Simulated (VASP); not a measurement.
LaScN2 (distorted ordered alloy on wurtzite lattice): one PBE single-point calculation in two programs

```
Sc La N
1.0
     3.83860   -0.05320    0.13600
    -1.96540    3.40480   -0.11660
     0.20360   -0.08410    5.93420
Sc La N
1 1 2
Direct
  0.34790 0.62850 0.95770
  0.64020 0.31940 0.46840
  0.31640 0.67980 0.34790
  0.68460 0.32830 0.92740
```

Each program uses its own PAW datasets. VASP's cell holds 32 valence electrons and the unnamed code's 32. The unnamed code's stress includes a Pulay correction; VASP's doesn't.

Cutoffs: 520 eV in VASP, 420 eV in the unnamed code. k meshes: 6×6×4 and 6×6×4.

```csv
,VASP,unnamed code
gap between bands v and c on the k mesh,1.54 eV,1.52 eV
least direct gap on the k mesh,1.77 eV,1.78 eV
pressure,-5.8 GPa,-5.9 GPa
largest force,2.81 eV/Å,2.81 eV/Å
```

Forces (eV/Å), VASP:

| atom | Fx | Fy | Fz |
| --- | --- | --- | --- |
| Sc | -0.646 | 0.697 | 2.648 |
| La | -0.209 | 0.518 | -1.006 |
| N | 0.559 | -0.738 | -0.560 |
| N | 0.295 | -0.477 | -1.082 |

unnamed code:

```
atom      Fx      Fy      Fz
  Sc  -0.637   0.674   2.655
  La  -0.211   0.517  -1.000
   N   0.559  -0.736  -0.586
   N   0.288  -0.455  -1.068
```

The PBE single point behind this (4 atoms in its input) needed 1.7 min of wall time on one MPI rank of Intel Xeon 6975P-C. The command was `mpirun -np 1 vasp_std`. The host was shared with other jobs.
